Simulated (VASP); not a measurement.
Method: LDA (Ceperley-Alder, Perdew-Zunger) + U (Dudarev), VASP's LDA PAW potentials (set 64) (plane waves; VASP).

The input files of a VASP run:

**INCAR**
```
SYSTEM = ZrS3
PREC = Accurate
ENCUT = 300
EDIFF = 1E-6
NELM = 100
ALGO = Normal
LREAL = .FALSE.
LASPH = .TRUE.
ISMEAR = 0
SIGMA = 0.01
LMAXMIX = 4
LWAVE = .FALSE.
LCHARG = .FALSE.
ISIF = 2
LDAU = .TRUE.
LDAUTYPE = 2
LDAUL = 2 -1
LDAUU = 6.0 0
LDAUJ = 0 0
```

KPOINTS:
```
Automatic mesh
0
Gamma
4 5 2
0 0 0
```

**POSCAR**
```
ZrS3
1
    5.2634070000     0.0000000000     0.0000000000
    0.0000000000     3.7115070000     0.0000000000
   -1.2077010000     0.0000000000     9.2703990000
Zr S
2 6
Direct
  0.2847600000   0.7500000000   0.6517900000
  0.7152400000   0.2500000000   0.3482100000
  0.8742600000   0.7500000000   0.1759100000
  0.1257400000   0.2500000000   0.8240900000
  0.2378600000   0.2500000000   0.4472100000
  0.7621400000   0.7500000000   0.5527900000
  0.5233800000   0.2500000000   0.8238100000
  0.4766200000   0.7500000000   0.1761900000
```

POTCAR, in this order: Zr_sv S (LDA.64 set). Program: vasp_std.

Output

OSZICAR:
```
       N       E                     dE             d eps       ncg     rms          rms(c)
DAV:   1     0.351046684756E+03    0.35105E+03   -0.22114E+04  1368   0.100E+03
DAV:   2    -0.238950119066E+02   -0.37494E+03   -0.36778E+03  1656   0.287E+02
DAV:   3    -0.532733560540E+02   -0.29378E+02   -0.29227E+02  1840   0.723E+01
DAV:   4    -0.553242028185E+02   -0.20508E+01   -0.20475E+01  2112   0.162E+01
DAV:   5    -0.554007743765E+02   -0.76572E-01   -0.76566E-01  1772   0.226E+00    0.227E+01
DAV:   6    -0.499579076370E+02    0.54429E+01   -0.16422E+01  1488   0.169E+01    0.124E+01
DAV:   7    -0.497219541151E+02    0.23595E+00   -0.36287E+00  2064   0.690E+00    0.578E+00
DAV:   8    -0.496932915710E+02    0.28663E-01   -0.75729E-01  1532   0.394E+00    0.130E+00
DAV:   9    -0.496726413348E+02    0.20650E-01   -0.23239E-01  1560   0.201E+00    0.789E-01
DAV:  10    -0.496716333589E+02    0.10080E-02   -0.92032E-03  1812   0.482E-01    0.473E-01
DAV:  11    -0.496713498023E+02    0.28356E-03   -0.10705E-02  1624   0.412E-01    0.202E-01
DAV:  12    -0.496710524497E+02    0.29735E-03   -0.22567E-03  1564   0.205E-01    0.397E-02
DAV:  13    -0.496710592524E+02   -0.68028E-05   -0.70556E-05  1720   0.377E-02    0.212E-02
DAV:  14    -0.496710599790E+02   -0.72663E-06   -0.75858E-06  1680   0.998E-03
   1 F= -.49671060E+02 E0= -.49671060E+02  d E =-.411989-140
```

File OUTCAR:
```
------------------------ aborting loop because EDIFF is reached ----------------------------------------
  FORCE on cell =-STRESS in cart. coord.  units (eV):
  Direction    XX          YY          ZZ          XY          YZ          ZX
  --------------------------------------------------------------------------------------
  Total       -5.9481994     -4.2362904     -4.5045213      0.0000000      0.0000000      0.0238537
  in kB      -52.6235857    -37.4783656    -39.8513984      0.0000000      0.0000000      0.2110329
  external PRESSURE =     -43.3177832 kB  Pullay stress =       0.0000000 kB
  volume of cell :      181.10
      direct lattice vectors                 reciprocal lattice vectors
     5.263407000  0.000000000  0.000000000     0.189991008  0.000000000  0.024751074
     0.000000000  3.711507000  0.000000000     0.000000000  0.269432336  0.000000000
    -1.207701000  0.000000000  9.270399000     0.000000000  0.000000000  0.107870222
 POSITION                                       TOTAL-FORCE (eV/Angst)
 -----------------------------------------------------------------------------------
      0.71164      2.78363      6.04235        -0.005372      0.000000     -0.104933
      3.34407      0.92788      3.22805         0.005372      0.000000      0.104933
      4.38914      2.78363      1.63076        -0.176341      0.000000      0.194197
     -0.33343      0.92788      7.63964         0.176341      0.000000     -0.194197
      0.71186      0.92788      4.14582         0.001154     -0.000000      0.061440
      3.34385      2.78363      5.12458        -0.001154      0.000000     -0.061440
      1.75985      0.92788      7.63705        -0.171316      0.000000     -0.160857
      2.29586      2.78363      1.63335         0.171316     -0.000000      0.160857
 -----------------------------------------------------------------------------------
    total drift:                                0.000000      0.000000     -0.000000
  FREE ENERGIE OF THE ION-ELECTRON SYSTEM (eV)
  ---------------------------------------------------
  free  energy   TOTEN  =       -49.6710599790 eV

  energy  without entropy=      -49.6710599790  energy(sigma->0) =      -49.67105998
```
(Selected blocks of OUTCAR.)

File OUTCAR:
```
 val. band max:        4.3369698669   @ k =   0.2500   0.0000   0.0000

 cond. band min:       5.8827417919   @ k =   0.0000   0.0000   0.5000


 Fermi energy:         4.5144735016

 k-point     1 :       0.0000    0.0000    0.0000
  band No.  band energies     occupation
      1     -45.6543      2.00000
      2     -45.6523      2.00000
      3     -23.8495      2.00000
      4     -23.8210      2.00000
      5     -23.7211      2.00000
      6     -23.7139      2.00000
      7     -23.6601      2.00000
      8     -23.6404      2.00000
      9     -10.2808      2.00000
     10     -10.0695      2.00000
     11      -7.8762      2.00000
     12      -6.7471      2.00000
     13      -5.5261      2.00000
     14      -5.5038      2.00000
     15      -0.9991      2.00000
     16      -0.7734      2.00000
     17      -0.0169      2.00000
     18       0.1881      2.00000
     19       0.2956      2.00000
     20       1.0963      2.00000
     21       1.2096      2.00000
     22       2.1661      2.00000
     23       2.4041      2.00000
     24       3.3024      2.00000
     25       3.7821      2.00000
     26       4.0064      2.00000
     27       4.0466      2.00000
     28       4.1380      2.00000
     29       4.1543      2.00000
     30       4.3252      2.00000
     31       5.9034      0.00000
     32       6.5015      0.00000
     33       7.9225      0.00000
     34       7.9389      0.00000
     35       8.4243      0.00000
     36       8.5090      0.00000

 k-point     2 :       0.2500    0.0000    0.0000
  band No.  band energies     occupation
      1     -45.6539      2.00000
      2     -45.6525      2.00000
      3     -23.8457      2.00000
      4     -23.8257      2.00000
      5     -23.7200      2.00000
      6     -23.7146      2.00000
      7     -23.6588      2.00000
      8     -23.6449      2.00000
      9     -10.1841      2.00000
     10     -10.0140      2.00000
     11      -7.7180      2.00000
     12      -6.9459      2.00000
...
```

At this cut-off the stress carries a Pulay error, which pulls relaxed volumes low.

The structure comes from a computed database's ZrS3 entry; how it stands against other phases isn't given here. The cell was not relaxed at this level. The run is one of a series of settings (LDAU = .TRUE., LDAUJ = 0 0, LDAUL = 2 -1, LDAUTYPE = 2, LDAUU = 6.0 0 against the base run), some of them coarse on purpose.
